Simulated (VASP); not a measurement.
# From one sheet to two: 1T-ZrS2 monolayer, part 6 of 9

Aim: relax 1T-ZrS2 monolayer, place its levels against the vacuum, then find how two sheets stack and bind.

VASP 6.6.1, plane waves and PAW; the level of theory is named at each step.

So far. Step 6 (The slab in a field, field 0.1): Energy at zero smearing: -43.43752 eV. Step 7 (With spin-orbit coupling): The path shows an indirect gap of 1.47 eV (valence top at Γ, conduction bottom at M). The least direct gap is 1.98 eV.

### 8. A rigid stacking

This step: r2SCAN with rVV10; plane waves and PAW (Zr_sv, S) (VASP 6.6.1).

System of this step: bilayer of 1T-ZrS2 monolayer. The cell holds 6 atoms: 2 Zr and 4 S. Its edges and angles: a = 3.674 Å, b = 3.674 Å, c = 25.874 Å, α = 90.0°, β = 90.0°, γ = 120.0°. upper sheet same orientation, shifted by (0.00, 0.00). Vacuum lies along c.

Two rigid sheets are set at a typed distance in several high-symmetry stackings, to find where to start. The upper sheet is shifted or turned in the plane and never flipped over.

INCAR reads:

```
SYSTEM = ZrS2
PREC = Normal
ENCUT = 350
EDIFF = 1E-05
NELM = 120
ISMEAR = 0
SIGMA = 0.03
LREAL = .FALSE.
ALGO = Normal
METAGGA = R2SCAN
LUSE_VDW = .TRUE.
IVDW_NL = 2
BPARAM = 11.95
CPARAM = 0.0093
LASPH = .TRUE.
NBANDS = 30
LORBIT = 11
LWAVE = .FALSE.
LCHARG = .FALSE.
KPAR = 4
IDIPOL = 3
LDIPOL = .TRUE.
DIPOL = 0.5 0.5 0.5
```

POSCAR reads:

```
ZrS2
1.0
    3.6739216402      0.0000000000      0.0000000000
   -1.8369608201      3.1817094719      0.0000000000
    0.0000000000      0.0000000000     25.8743105024
Zr S
2 4
Direct
    0.0000000000      0.0000000000      0.3843031000
    0.0000000000      0.0000000000      0.6156969000
    0.3333333300      0.6666666700      0.3285111700
    0.6666666700      0.3333333300      0.4400950200
    0.3333333300      0.6666666700      0.5599049800
    0.6666666700      0.3333333300      0.6714888300
```

KPOINTS reads:

```
Automatic mesh
0
Gamma
9 9 1
0 0 0
```

Potentials, in the order of the species: Zr_sv and S (PBE family, release 64).

Launch:

```bash
$ mpirun -np 4 vasp_std
```

Output:

```text
[banner, memory and clock lines left out]
running    4 mpi-ranks, on    1 nodes
 distrk:  each k-point on    1 cores,    4 groups
 distr:  one band on    1 cores,    1 groups

 POSCAR found type information on POSCAR ZrS
 POSCAR found :  2 types and       6 ions
 [... a notice as in an earlier step ...]

 [... a notice as in an earlier step ...]

 LDA part: xc-table for (None), standard interpolation
 POSCAR, INCAR and KPOINTS ok, starting setup
 FFT: planning ... GRIDC
 FFT: planning ... GRID_SOFT
 FFT: planning ... GRID
 WAVECAR not read
 entering main loop
       N       E                     dE             d eps       ncg     rms          rms(c)
Total rVV10 correction in eV:      1.1473235    49.8872351
Total rVV10 correction in eV:      1.1473235    49.8872351
Total rVV10 correction in eV:      1.1473235    49.8872351
Total rVV10 correction in eV:      1.1473235    49.8872351
DAV:   1     0.282818399230E+03    0.28282E+03   -0.18851E+04   880   0.997E+02
DAV:   2    -0.666484186601E+02   -0.34947E+03   -0.33947E+03   966   0.283E+02
DAV:   3    -0.103626790686E+03   -0.36978E+02   -0.36650E+02  1076   0.796E+01
DAV:   4    -0.107328541205E+03   -0.37018E+01   -0.36852E+01  1216   0.208E+01
DAV:   5    -0.107455800045E+03   -0.12726E+00   -0.12725E+00  1012   0.334E+00    0.249E+01
Total rVV10 correction in eV:      1.1683926    49.8894522
Total rVV10 correction in eV:      1.1683926    49.8894522
Total rVV10 correction in eV:      1.1683926    49.8894522
Total rVV10 correction in eV:      1.1683926    49.8894522
DAV:   6    -0.870387668494E+02    0.20417E+02   -0.15599E+01  1062   0.227E+01    0.123E+01
Total rVV10 correction in eV:      1.1800709    49.8888065
Total rVV10 correction in eV:      1.1800709    49.8888065
Total rVV10 correction in eV:      1.1800709    49.8888065
Total rVV10 correction in eV:      1.1800709    49.8888065
DAV:   7    -0.869888551193E+02    0.49912E-01   -0.18363E+00   882   0.707E+00    0.516E+00
Total rVV10 correction in eV:      1.1857675    49.8881877
Total rVV10 correction in eV:      1.1857675    49.8881877
Total rVV10 correction in eV:      1.1857675    49.8881877
Total rVV10 correction in eV:      1.1857675    49.8881877
DAV:   8    -0.870576478162E+02   -0.68793E-01   -0.21075E-01  1042   0.237E+00    0.104E+00
Total rVV10 correction in eV:      1.1910395    49.8878271
Total rVV10 correction in eV:      1.1910395    49.8878271
Total rVV10 correction in eV:      1.1910395    49.8878271
Total rVV10 correction in eV:      1.1910395    49.8878271
DAV:   9    -0.870643968928E+02   -0.67491E-02   -0.39240E-02   928   0.982E-01    0.845E-01
Total rVV10 correction in eV:      1.1921782    49.8878251
Total rVV10 correction in eV:      1.1921782    49.8878251
Total rVV10 correction in eV:      1.1921782    49.8878251
Total rVV10 correction in eV:      1.1921782    49.8878251
DAV:  10    -0.870658201413E+02   -0.14232E-02   -0.21461E-03  1000   0.246E-01    0.516E-01
Total rVV10 correction in eV:      1.1950172    49.8877508
Total rVV10 correction in eV:      1.1950172    49.8877508
Total rVV10 correction in eV:      1.1950172    49.8877508
Total rVV10 correction in eV:      1.1950172    49.8877508
DAV:  11    -0.870669915284E+02   -0.11714E-02   -0.26662E-03   902   0.336E-01    0.183E-01
Total rVV10 correction in eV:      1.1956881    49.8876900
Total rVV10 correction in eV:      1.1956881    49.8876900
Total rVV10 correction in eV:      1.1956881    49.8876900
Total rVV10 correction in eV:      1.1956881    49.8876900
DAV:  12    -0.870671628993E+02   -0.17137E-03   -0.38859E-04   804   0.114E-01    0.353E-02
Total rVV10 correction in eV:      1.1962995    49.8875798
Total rVV10 correction in eV:      1.1962995    49.8875798
Total rVV10 correction in eV:      1.1962995    49.8875798
Total rVV10 correction in eV:      1.1962995    49.8875798
DAV:  13    -0.870674970627E+02   -0.33416E-03   -0.13482E-04   720   0.555E-02    0.158E-02
Total rVV10 correction in eV:      1.1968524    49.8874617
Total rVV10 correction in eV:      1.1968524    49.8874617
Total rVV10 correction in eV:      1.1968524    49.8874617
Total rVV10 correction in eV:      1.1968524    49.8874617
DAV:  14    -0.870677913420E+02   -0.29428E-03   -0.68100E-05   786   0.467E-02    0.150E-02
Total rVV10 correction in eV:      1.1969987    49.8874042
Total rVV10 correction in eV:      1.1969987    49.8874042
Total rVV10 correction in eV:      1.1969987    49.8874042
Total rVV10 correction in eV:      1.1969987    49.8874042
DAV:  15    -0.870679250692E+02   -0.13373E-03   -0.12037E-05   526   0.252E-02    0.909E-03
Total rVV10 correction in eV:      1.1975266    49.8872581
Total rVV10 correction in eV:      1.1975266    49.8872581
Total rVV10 correction in eV:      1.1975266    49.8872581
Total rVV10 correction in eV:      1.1975266    49.8872581
DAV:  16    -0.870683007580E+02   -0.37569E-03   -0.89383E-05   786   0.582E-02    0.648E-03
Total rVV10 correction in eV:      1.1976078    49.8872504
Total rVV10 correction in eV:      1.1976078    49.8872504
Total rVV10 correction in eV:      1.1976078    49.8872504
Total rVV10 correction in eV:      1.1976078    49.8872504
DAV:  17    -0.870684345481E+02   -0.13379E-03   -0.21127E-05   632   0.208E-02    0.444E-03
Total rVV10 correction in eV:      1.1975987    49.8872610
Total rVV10 correction in eV:      1.1975987    49.8872610
Total rVV10 correction in eV:      1.1975987    49.8872610
Total rVV10 correction in eV:      1.1975987    49.8872610
DAV:  18    -0.870685109458E+02   -0.76398E-04   -0.11409E-05   558   0.136E-02    0.333E-03
Total rVV10 correction in eV:      1.1975654    49.8872757
Total rVV10 correction in eV:      1.1975654    49.8872757
Total rVV10 correction in eV:      1.1975654    49.8872757
Total rVV10 correction in eV:      1.1975654    49.8872757
DAV:  19    -0.870685272654E+02   -0.16320E-04   -0.22332E-06   440   0.964E-03    0.215E-03
Total rVV10 correction in eV:      1.1975478    49.8872934
Total rVV10 correction in eV:      1.1975478    49.8872934
Total rVV10 correction in eV:      1.1975478    49.8872934
Total rVV10 correction in eV:      1.1975478    49.8872934
DAV:  20    -0.870685385702E+02   -0.11305E-04   -0.11809E-06   384   0.711E-03    0.182E-03
Total rVV10 correction in eV:      1.1975357    49.8873154
Total rVV10 correction in eV:      1.1975357    49.8873154
Total rVV10 correction in eV:      1.1975357    49.8873154
Total rVV10 correction in eV:      1.1975357    49.8873154
DAV:  21    -0.870685493789E+02   -0.10809E-04   -0.13564E-06   420   0.759E-03    0.184E-03
Total rVV10 correction in eV:      1.1975318    49.8873166
Total rVV10 correction in eV:      1.1975318    49.8873166
Total rVV10 correction in eV:      1.1975318    49.8873166
Total rVV10 correction in eV:      1.1975318    49.8873166
DAV:  22    -0.870685502459E+02   -0.86697E-06   -0.45066E-07   360   0.516E-03
Total rVV10 correction in eV:      1.1975301    49.8872989
Total rVV10 correction in eV:      1.1975301    49.8872989
Total rVV10 correction in eV:      1.1975301    49.8872989
Total rVV10 correction in eV:      1.1975301    49.8872989
Total rVV10 correction in eV:      1.1975286    49.8873071
Total rVV10 correction in eV:      1.1975286    49.8873071
Total rVV10 correction in eV:      1.1975286    49.8873071
Total rVV10 correction in eV:      1.1975286    49.8873071
   1 F= -.87068550E+02 E0= -.87068550E+02  d E =-.230982E-31
```

The job ended after 3.4 min (4 MPI ranks of Intel Xeon Platinum 8259CL at 2.50GHz (Skylake/Cascade Lake), shared host; peak memory 1.5 GiB; 14 min of CPU time).

Parts of OUTCAR (step 8):

```text
   k-points           NKPTS =     12   k-points in BZ     NKDIM =     12   number of bands    NBANDS=     30

   ENCUT  =  350.0 eV  25.72 Ry    5.07 a.u.   5.60  5.60 39.47*2*pi/ulx,y,z

   NELECT =      48.0000    total number of electrons

 E-fermi :  -1.5480

 k-point     1 :       0.0000    0.0000    0.0000
  band No.  band energies     occupation
    ...
     20      -2.1542      2.00000
     21      -1.8472      2.00000
     22      -1.8472      2.00000
     23      -1.7900      2.00000
     24      -1.7900      2.00000
     25       0.2073      0.00000
     26       0.2073      0.00000
     27       0.2223      0.00000
     28       0.2223      0.00000
     29       1.1701      0.00000
    ...

  Total       -0.0190657     -0.0190657     -0.3042600      0.0000000     -0.0000000      0.0000000
  in kB       -0.1009962     -0.1009962     -1.6117446      0.0000000     -0.0000000      0.0000000
  external PRESSURE =      -0.6045790 kB  Pullay stress =       0.0000000 kB

 POSITION                                       TOTAL-FORCE (eV/Angst)
 -----------------------------------------------------------------------------------
      0.00000      0.00000      9.94358         0.000000     -0.000000      0.002614
      0.00000      0.00000     15.93073         0.000000      0.000000     -0.002614
     -0.00000      2.12114      8.50000         0.000000      0.000000     -0.003404
      1.83696      1.06057     11.38716        -0.000000      0.000000      0.037523
     -0.00000      2.12114     14.48716        -0.000000     -0.000000     -0.037523
      1.83696      1.06057     17.37431        -0.000000      0.000000      0.003404
 -----------------------------------------------------------------------------------
    total drift:                               -0.000000     -0.000000      0.000000

  FREE ENERGIE OF THE ION-ELECTRON SYSTEM (eV)
  ---------------------------------------------------
  free  energy   TOTEN  =       -87.0685502459 eV

  energy  without entropy=      -87.0685502459  energy(sigma->0) =      -87.06855025

 vacuum level on the upper side and lower side of the slab         5.023         5.023

[... 2 parts as in an earlier step ...]

[... 14 further parts left out ...]
```

This step gave:

| Quantity | Value |
| --- | --- |
| electronic cycles | 22 |
| electrons | 48 |
| free energy (TOTEN) | -87.0686 eV |
| Fermi energy | -1.548 eV |
| gap on the k-mesh | 1.473 eV |
| least direct gap on the k-mesh | 1.997 eV |

Energy at zero smearing: -87.06855 eV.

### 9. A rigid stacking

INCAR is that of step 8.

POSCAR reads:

```
ZrS2
1.0
    3.6739216402      0.0000000000      0.0000000000
   -1.8369608201      3.1817094719      0.0000000000
    0.0000000000      0.0000000000     25.8743105024
Zr S
2 4
Direct
    0.0000000000      0.0000000000      0.3843031000
    0.3333333300      0.6666666700      0.6156969000
    0.3333333300      0.6666666700      0.3285111700
    0.6666666700      0.3333333300      0.4400950200
    0.6666666700      0.3333333300      0.5599049800
    0.0000000000      1.0000000000      0.6714888300
```

KPOINTS is that of step 8.

Launch:

```bash
$ mpirun -np 4 vasp_std
```

Output:

```text
[... set-up lines as in an earlier step ...]
 entering main loop
       N       E                     dE             d eps       ncg     rms          rms(c)
Total rVV10 correction in eV:      1.1482637    49.8872482
Total rVV10 correction in eV:      1.1482637    49.8872482
Total rVV10 correction in eV:      1.1482637    49.8872482
Total rVV10 correction in eV:      1.1482637    49.8872482
DAV:   1     0.284908286115E+03    0.28491E+03   -0.18860E+04   840   0.998E+02
DAV:   2    -0.667755465355E+02   -0.35168E+03   -0.34371E+03   972   0.287E+02
DAV:   3    -0.103193468383E+03   -0.36418E+02   -0.36021E+02  1056   0.800E+01
DAV:   4    -0.107258868960E+03   -0.40654E+01   -0.40491E+01  1224   0.211E+01
DAV:   5    -0.107372926008E+03   -0.11406E+00   -0.11403E+00  1018   0.338E+00    0.250E+01
Total rVV10 correction in eV:      1.1699822    49.8888671
Total rVV10 correction in eV:      1.1699822    49.8888671
Total rVV10 correction in eV:      1.1699822    49.8888671
Total rVV10 correction in eV:      1.1699822    49.8888671
[...]
Total rVV10 correction in eV:      1.2014302    49.8872535
DAV:  18    -0.869401835804E+02   -0.20892E-04   -0.22292E-06   448   0.980E-03    0.872E-04
Total rVV10 correction in eV:      1.2013821    49.8872953
Total rVV10 correction in eV:      1.2013821    49.8872953
Total rVV10 correction in eV:      1.2013821    49.8872953
Total rVV10 correction in eV:      1.2013821    49.8872953
DAV:  19    -0.869402042835E+02   -0.20703E-04   -0.28539E-06   462   0.895E-03    0.964E-04
Total rVV10 correction in eV:      1.2013684    49.8873058
Total rVV10 correction in eV:      1.2013684    49.8873058
Total rVV10 correction in eV:      1.2013684    49.8873058
Total rVV10 correction in eV:      1.2013684    49.8873058
DAV:  20    -0.869402118464E+02   -0.75629E-05   -0.15868E-06   414   0.862E-03
Total rVV10 correction in eV:      1.2013670    49.8872916
Total rVV10 correction in eV:      1.2013670    49.8872916
Total rVV10 correction in eV:      1.2013670    49.8872916
Total rVV10 correction in eV:      1.2013670    49.8872916
Total rVV10 correction in eV:      1.2013668    49.8873099
Total rVV10 correction in eV:      1.2013668    49.8873099
Total rVV10 correction in eV:      1.2013668    49.8873099
Total rVV10 correction in eV:      1.2013668    49.8873099
   1 F= -.86940212E+02 E0= -.86940212E+02  d E =-.171875E-14
```

Elapsed: 3.5 min, on 4 MPI ranks; peak memory 1.5 GiB.

Parts of OUTCAR (step 9):

```text
  Total       -0.1168364     -0.1168364      0.8615903      0.0000000      0.0000000      0.0000000
  in kB       -0.6189130     -0.6189130      4.5640689      0.0000000      0.0000000      0.0000000
  external PRESSURE =       1.1087476 kB  Pullay stress =       0.0000000 kB

 POSITION                                       TOTAL-FORCE (eV/Angst)
 -----------------------------------------------------------------------------------
      0.00000      0.00000      9.94358        -0.000000      0.000000     -0.016419
     -0.00000      2.12114     15.93073         0.000000     -0.000000      0.016419
     -0.00000      2.12114      8.50000         0.000000      0.000000     -0.004215
      1.83696      1.06057     11.38716        -0.000000     -0.000000     -0.296177
      1.83696      1.06057     14.48716         0.000000      0.000000      0.296177
      0.00000      0.00000     17.37431        -0.000000      0.000000      0.004215
 -----------------------------------------------------------------------------------
    total drift:                                0.000022     -0.000013     -0.000010

  FREE ENERGIE OF THE ION-ELECTRON SYSTEM (eV)
  ---------------------------------------------------
  free  energy   TOTEN  =       -86.9402118464 eV

  energy  without entropy=      -86.9402118464  energy(sigma->0) =      -86.94021185

[... 2 parts as in an earlier step ...]

[... 1 further part left out ...]
[key lines of the parts left out:]
E-fermi :  -1.5283
```

Energy at zero smearing: -86.94021 eV.

### 10. A rigid stacking

INCAR is that of step 9.

POSCAR reads:

```
ZrS2
1.0
    3.6739216402      0.0000000000      0.0000000000
   -1.8369608201      3.1817094719      0.0000000000
    0.0000000000      0.0000000000     25.8743105024
Zr S
2 4
Direct
    0.0000000000      0.0000000000      0.3843031000
    0.6666666700      0.3333333300      0.6156969000
    0.3333333300      0.6666666700      0.3285111700
    0.6666666700      0.3333333300      0.4400950200
    1.0000000000      0.0000000000      0.5599049800
    0.3333333300      0.6666666700      0.6714888300
```

KPOINTS is that of step 9.

Launch:

```bash
$ mpirun -np 4 vasp_std
```

Output:

```text
[... set-up lines as in an earlier step ...]
 entering main loop
       N       E                     dE             d eps       ncg     rms          rms(c)
Total rVV10 correction in eV:      1.1476204    49.8872527
Total rVV10 correction in eV:      1.1476204    49.8872527
Total rVV10 correction in eV:      1.1476204    49.8872527
Total rVV10 correction in eV:      1.1476204    49.8872527
DAV:   1     0.286804989629E+03    0.28680E+03   -0.18825E+04   856   0.997E+02
DAV:   2    -0.658263369475E+02   -0.35263E+03   -0.34429E+03   944   0.283E+02
DAV:   3    -0.103436515979E+03   -0.37610E+02   -0.37172E+02  1066   0.814E+01
DAV:   4    -0.107309096623E+03   -0.38726E+01   -0.38576E+01  1224   0.216E+01
DAV:   5    -0.107445393966E+03   -0.13630E+00   -0.13629E+00  1024   0.342E+00    0.249E+01
Total rVV10 correction in eV:      1.1688372    49.8888521
Total rVV10 correction in eV:      1.1688372    49.8888521
Total rVV10 correction in eV:      1.1688372    49.8888521
Total rVV10 correction in eV:      1.1688372    49.8888521
[...]
Total rVV10 correction in eV:      1.1986436    49.8872710
DAV:  18    -0.870486178677E+02   -0.58536E-04   -0.69190E-06   508   0.121E-02    0.192E-03
Total rVV10 correction in eV:      1.1985911    49.8872957
Total rVV10 correction in eV:      1.1985911    49.8872957
Total rVV10 correction in eV:      1.1985911    49.8872957
Total rVV10 correction in eV:      1.1985911    49.8872957
DAV:  19    -0.870486528948E+02   -0.35027E-04   -0.42927E-06   462   0.107E-02    0.143E-03
Total rVV10 correction in eV:      1.1985740    49.8873107
Total rVV10 correction in eV:      1.1985740    49.8873107
Total rVV10 correction in eV:      1.1985740    49.8873107
Total rVV10 correction in eV:      1.1985740    49.8873107
DAV:  20    -0.870486557132E+02   -0.28183E-05   -0.10812E-06   384   0.767E-03
Total rVV10 correction in eV:      1.1985621    49.8873149
Total rVV10 correction in eV:      1.1985621    49.8873149
Total rVV10 correction in eV:      1.1985621    49.8873149
Total rVV10 correction in eV:      1.1985621    49.8873149
Total rVV10 correction in eV:      1.1985635    49.8873248
Total rVV10 correction in eV:      1.1985635    49.8873248
Total rVV10 correction in eV:      1.1985635    49.8873248
Total rVV10 correction in eV:      1.1985635    49.8873248
   1 F= -.87048656E+02 E0= -.87048656E+02  d E =-.481722E-32
```

It took 3.3 min on 4 MPI ranks; peak memory 1.5 GiB.

OUTCAR, selected parts (step 10):

```text
  Total        0.0419807      0.0419807     -0.1380257      0.0000000     -0.0000000      0.0000000
  in kB        0.2223827      0.2223827     -0.7311579      0.0000000     -0.0000000      0.0000000
  external PRESSURE =      -0.0954641 kB  Pullay stress =       0.0000000 kB

 POSITION                                       TOTAL-FORCE (eV/Angst)
 -----------------------------------------------------------------------------------
      0.00000      0.00000      9.94358        -0.000000      0.000000     -0.005508
      1.83696      1.06057     15.93073         0.000000     -0.000000      0.005508
     -0.00000      2.12114      8.50000         0.000000     -0.000000      0.001103
      1.83696      1.06057     11.38716         0.000000     -0.000000     -0.010673
      0.00000      0.00000     14.48716        -0.000000      0.000000      0.010673
     -0.00000      2.12114     17.37431         0.000000      0.000000     -0.001103
 -----------------------------------------------------------------------------------
    total drift:                               -0.000022      0.000013      0.000010

  FREE ENERGIE OF THE ION-ELECTRON SYSTEM (eV)
  ---------------------------------------------------
  free  energy   TOTEN  =       -87.0486557132 eV

  energy  without entropy=      -87.0486557132  energy(sigma->0) =      -87.04865571

[... 2 parts as in an earlier step ...]

[... 1 further part left out ...]
[key lines of the parts left out:]
E-fermi :  -1.5380
```

Energy at zero smearing: -87.04866 eV.

(Part 6 of 9 ends here.)

[Lines on the potential files, build, host, timing and source positions are cut from VASP's logs without a mark.]

[Logs are printed without paths, hosts, clocks, repeated set-up lines and the standing remarks that a program may print on its own settings, such as how far it seeks lower states.]

[Hosts, paths, dates, database ids (printed as entryN), source tags and the programs' standing remarks are cut or masked in the printed files.]

[Runs that stopped without an error message from VASP are left out.]

[In band tables of VASP the shares of atoms and orbitals are scaled to a sum of 1 inside the atoms' spheres.]
